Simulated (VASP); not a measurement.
A convergence study with VASP on Sn (beta): a few settings are varied, all else stays as given below, so the limit is that of these other settings. The cell's lengths are 1 % over those of the tabulated start and one atom is moved, so it is off equilibrium.

```
Sn
1.0
   -2.94415     2.94415     1.60590
    2.94415    -2.94415     1.60590
    2.94415     2.94415    -1.60590
Sn
2
Cartesian
  2.94415   0.00000   0.80295
  0.06060   0.00000   0.00000
```

Calculation: PBE GGA, VASP's PBE PAW potentials (set 64) (plane waves; VASP 6.6.1). The last row used: LREAL = Auto, 600 eV cut-off, 10×10×10 Γ-centred mesh, first-order Methfessel-Paxton smearing of 0.10 eV, potentials Sn_d.

```
setting                                        E (eV/atom)  pressure (GPa)  largest force (eV/Å)  plane waves
---------------------------------------------  -----------  --------------  --------------------  -----------
ENCUT = 300, LREAL = .FALSE., PREC = Normal        -3.7996            0.65                 0.221          673
ENCUT = 400, LREAL = .FALSE., PREC = Normal        -3.7997            1.03                 0.220         1029
ENCUT = 500, LREAL = .FALSE., PREC = Normal        -3.7997            1.06                 0.220         1432
ENCUT = 600, LREAL = .FALSE., PREC = Normal        -3.7997            1.09                 0.220         1886
ENCUT = 300, LREAL = .FALSE., PREC = Accurate      -3.7994            0.65                 0.220          673
ENCUT = 400, LREAL = .FALSE., PREC = Accurate      -3.7997            1.03                 0.220         1029
ENCUT = 500, LREAL = .FALSE., PREC = Accurate      -3.7997            1.05                 0.220         1432
ENCUT = 600, LREAL = .FALSE., PREC = Accurate      -3.7997            1.09                 0.220         1886
ENCUT = 300, LREAL = Auto, PREC = Normal           -3.7999            0.67                 0.221          673
ENCUT = 400, LREAL = Auto, PREC = Normal           -3.8003               …                     …         1029
ENCUT = 500, LREAL = Auto, PREC = Normal           -3.8033            1.02                 0.230         1432
ENCUT = 600, LREAL = Auto, PREC = Normal           -3.8021            1.01                 0.215         1886
ENCUT = 300, LREAL = Auto, PREC = Accurate         -3.8003            0.66                 0.219          673
ENCUT = 400, LREAL = Auto, PREC = Accurate         -3.7998            1.03                 0.220         1029
ENCUT = 500, LREAL = Auto, PREC = Accurate         -3.8003            1.05                 0.219         1432
ENCUT = 600, LREAL = Auto, PREC = Accurate         -3.8022            1.08                 0.227         1886
```

Problem. Some entries are withheld; supply them.

Solution. 
- ENCUT = 400, LREAL = Auto, PREC = Normal, pressure (GPa): 1.04
- ENCUT = 400, LREAL = Auto, PREC = Normal, largest force (eV/Å): 0.218

Left out are rungs that failed or repeat a setting and relaxations that didn't move; long series are thinned to 24 rows.

The compound is Sn in the beta structure. The cell was not relaxed at this level, it is distorted from the ideal structure.
